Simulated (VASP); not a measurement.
# Zr6Os (Pm-3m) in VASP: further runs, part 2 of 2

VASP 6.6.1. The steps go on from the part before.

### 3 Single point, PBE (species swapped into the CaB6 type (Pm-3m, No. 221))

INCAR reads:

```
PREC = Accurate
ENCUT = 520
EDIFF = 1E-6
ISMEAR = 0
SIGMA = 0.1
LREAL = F
LASPH = T
NELM = 100
ALGO = Normal
ISIF = 2
LWAVE = F
LCHARG = F
GGA = PE
NBANDS = 49
```

KPOINTS reads:

```
Automatic mesh
0
Gamma
  4 4 4
```

POSCAR reads:

```
Zr6Os
1.0
    4.9069810300      0.0000000000      0.0000000000
    0.0000000000      4.9069810300      0.0000000000
    0.0000000000      0.0000000000      4.9069810300
Zr Os
6 1
Direct
    0.5000000000      0.5000000000      0.2000000000
    0.5000000000      0.5000000000      0.8000000000
    0.2000000000      0.5000000000      0.5000000000
    0.8000000000      0.5000000000      0.5000000000
    0.5000000000      0.2000000000      0.5000000000
    0.5000000000      0.8000000000      0.5000000000
    0.0000000000      0.0000000000      0.0000000000
```

Potentials or basis: VASP PAW PBE potentials, release 64 (Zr_sv, Os).

The run is started by

```sh
> cat potpaw_PBE.64/Zr_sv/POTCAR potpaw_PBE.64/Os/POTCAR > POTCAR
> mpirun -np 1 vasp_std > vasp.out
```

OUTCAR:

```text
PREC = Accurate
   ENCUT = 520
   EDIFF = 1E-6
   ISMEAR = 0
   LREAL = F
   LASPH = T
   NELM = 100
   ISIF = 2
   GGA = PE

 ion  position               nearest neighbor table
   1  0.500  0.500  0.200-   2 1.96   3 2.08   4 2.08   5 2.08   6 2.08   2 2.94   7 3.61   7 3.61
                             7 3.61   7 3.61   4 3.74   5 3.74   6 3.74   6 3.74   5 3.74   4 3.74
   2  0.500  0.500  0.800-   1 1.96   3 2.08   4 2.08   5 2.08   6 2.08   1 2.94   7 3.61   7 3.61
                             7 3.61   7 3.61   5 3.74   6 3.74   3 3.74   6 3.74   5 3.74   4 3.74
   3  0.200  0.500  0.500-   4 1.96   2 2.08   1 2.08   5 2.08   6 2.08   4 2.94   7 3.61   7 3.61
                             7 3.61   7 3.61   5 3.74   6 3.74   1 3.74   2 3.74   1 3.74   2 3.74
   4  0.800  0.500  0.500-   3 1.96   2 2.08   1 2.08   5 2.08   6 2.08   3 2.94   7 3.61   7 3.61
                             7 3.61   7 3.61   5 3.74   1 3.74   2 3.74   1 3.74   6 3.74   2 3.74
   5  0.500  0.200  0.500-   6 1.96   2 2.08   3 2.08   4 2.08   1 2.08   6 2.94   7 3.61   7 3.61
                             7 3.61   7 3.61   3 3.74   1 3.74   2 3.74   3 3.74   4 3.74   4 3.74
   6  0.500  0.800  0.500-   5 1.96   2 2.08   3 2.08   4 2.08   1 2.08   5 2.94   7 3.61   7 3.61
                             7 3.61   7 3.61   4 3.74   1 3.74   2 3.74   3 3.74   1 3.74   4 3.74
   7  0.000  0.000  0.000-   1 3.61   2 3.61   3 3.61   4 3.61   5 3.61   6 3.61   3 3.61   4 3.61
                             5 3.61   6 3.61   1 3.61   2 3.61   3 3.61   4 3.61   3 3.61   4 3.61

  LATTYP: Found a simple cubic cell.
 ALAT       =     4.9069810300

  Lattice vectors:

 A1 = (   4.9069810300,   0.0000000000,   0.0000000000)
 A2 = (   0.0000000000,   4.9069810300,   0.0000000000)
 A3 = (   0.0000000000,   0.0000000000,   4.9069810300)

Analysis of symmetry for initial positions (statically):
=====================================================================
 Subroutine PRICEL returns:
 Original cell was already a primitive cell.

 Routine SETGRP: Setting up the symmetry group for a
 simple cubic supercell.

 Subroutine GETGRP returns: Found 48 space group operations
 (whereof 48 operations were pure point group operations)
 out of a pool of 48 trial point group operations.

[... 137 lines left out ...]
   IVDW    =     0    specifies the selected vdW correction
   LEPSILON=     F    determine dielectric tensor
   LRPA    =     F    only Hartree local field effects (RPA)
 non-spin polarized calculation
 Gauss-broadening in eV      SIGMA  =   0.10
  energy-cutoff  :      520.00
  volume of cell :      118.15
 maximum number of plane-waves:      3197
   NGX = 19   NGY = 19   NGZ = 19

 number of electron      79.9999998 magnetization

 Free energy of the ion-electron system (eV)
  ---------------------------------------------------
  ext. energy  EPLUGINS =         0.00000000
  ---------------------------------------------------
  free energy    TOTEN  =        -0.90804976 eV

  energy without entropy =       -0.83837313  energy(sigma->0) =       -0.87321145

 E-fermi :  10.7606     XC(G=0): -12.0232

 val. band max:       10.7490205623   @ k =   0.5000   0.5000   0.2500
 cond. band min:      10.7869718212   @ k =   0.2500   0.2500   0.0000
 fundamental gap:      0.0379512589
 Fermi energy:        10.7606122649

 k-point     1 :       0.0000    0.0000    0.0000
  band No.  band energies     occupation
      1     -42.2676      2.00000
      2     -38.0559      2.00000
      3     -38.0559      2.00000
      4     -37.7495      2.00000
      5     -37.7495      2.00000
      6     -37.7495      2.00000
[... 509 lines left out ...]
     48      14.5887      0.00000
     49      14.8663      0.00000

------------------------ aborting loop because EDIFF is reached ----------------------------------------

  FORCE on cell =-STRESS in cart. coord.  units (eV):
  Direction    XX          YY          ZZ          XY          YZ          ZX
  --------------------------------------------------------------------------------------
  -------------------------------------------------------------------------------------
  Total      125.5320854    125.5320854    125.5320854      0.0000000      0.0000000      0.0000000
  in kB     1702.2454773   1702.2454773   1702.2454773      0.0000000      0.0000000      0.0000000
  external PRESSURE =    1702.2454773 kB  Pullay stress =       0.0000000 kB

 VOLUME and BASIS-vectors are now :
 -----------------------------------------------------------------------------
  energy-cutoff  :      520.00
  volume of cell :      118.15
      direct lattice vectors                 reciprocal lattice vectors
     4.906981030  0.000000000  0.000000000     0.203791291  0.000000000  0.000000000
     0.000000000  4.906981030  0.000000000     0.000000000  0.203791291  0.000000000
     0.000000000  0.000000000  4.906981030     0.000000000  0.000000000  0.203791291

 POSITION                                       TOTAL-FORCE (eV/Angst)
 -----------------------------------------------------------------------------------
      2.45349      2.45349      0.98140         0.000000     -0.000000    -19.045468
      2.45349      2.45349      3.92558        -0.000000     -0.000000     19.045468
      0.98140      2.45349      2.45349       -19.045468     -0.000000     -0.000000
      3.92558      2.45349      2.45349        19.045468     -0.000000      0.000000
      2.45349      0.98140      2.45349        -0.000000    -19.045468      0.000000
      2.45349      3.92558      2.45349         0.000000     19.045468     -0.000000
      0.00000      0.00000      0.00000         0.000000     -0.000000      0.000000
 -----------------------------------------------------------------------------------
    total drift:                                0.000000      0.000000      0.000000

  FREE ENERGIE OF THE ION-ELECTRON SYSTEM (eV)
  ---------------------------------------------------
  free  energy   TOTEN  =        -0.9080497605 eV

  energy  without entropy=       -0.8383731310  energy(sigma->0) =       -0.87321145
```

OSZICAR:

```text
N       E                     dE             d eps       ncg     rms          rms(c)
DAV:   1     0.109447141332E+04    0.10945E+04   -0.45471E+04  1044   0.172E+03
DAV:   2     0.624872661098E+02   -0.10320E+04   -0.99675E+03  1082   0.560E+02
DAV:   3    -0.255528079372E+02   -0.88040E+02   -0.84840E+02  1736   0.130E+02
DAV:   4    -0.333011406900E+02   -0.77483E+01   -0.74225E+01  1528   0.354E+01
[... 12 lines left out ...]
DAV:  17    -0.908085607441E+00    0.25019E-03   -0.26665E-04  1376   0.554E-02    0.138E-01
DAV:  18    -0.908072666888E+00    0.12941E-04   -0.93896E-05  1184   0.361E-02    0.483E-02
DAV:  19    -0.908055477096E+00    0.17190E-04   -0.14708E-05  1144   0.131E-02    0.245E-02
DAV:  20    -0.908050308263E+00    0.51688E-05   -0.40955E-06  1000   0.689E-03    0.806E-03
DAV:  21    -0.908049760522E+00    0.54774E-06   -0.48347E-07   648   0.301E-03
   1 F= -.90804976E+00 E0= -.87321145E+00  d E =-.696766E-01
```

Run time: 73 s. Hardware: 1 thread of Intel Xeon Platinum 8375C at 2.90GHz (Ice Lake), shared host; peak memory 0.22 GiB.

Results:

```
Free energy            : -0.9080 eV
Pressure               : 170.2 GPa
Largest force          : 19.045 eV/Å
Band gap on the k mesh : none (metal or under the smearing width)
```

Forces in eV/Å, atoms in the order of the input:
```
Zr    0.000   0.000 -19.045
Zr    0.000   0.000  19.045
Zr  -19.045   0.000   0.000
Zr   19.045   0.000   0.000
Zr    0.000 -19.045   0.000
Zr    0.000  19.045   0.000
Os    0.000   0.000   0.000
```

Caveat: the pressure on the cell as given is tens of GPa; forces of over 1 eV/Å show positions far from the minimum, so gaps and moduli don't describe the material at rest. Spin-orbit coupling is left out, which matters for the levels of Os.
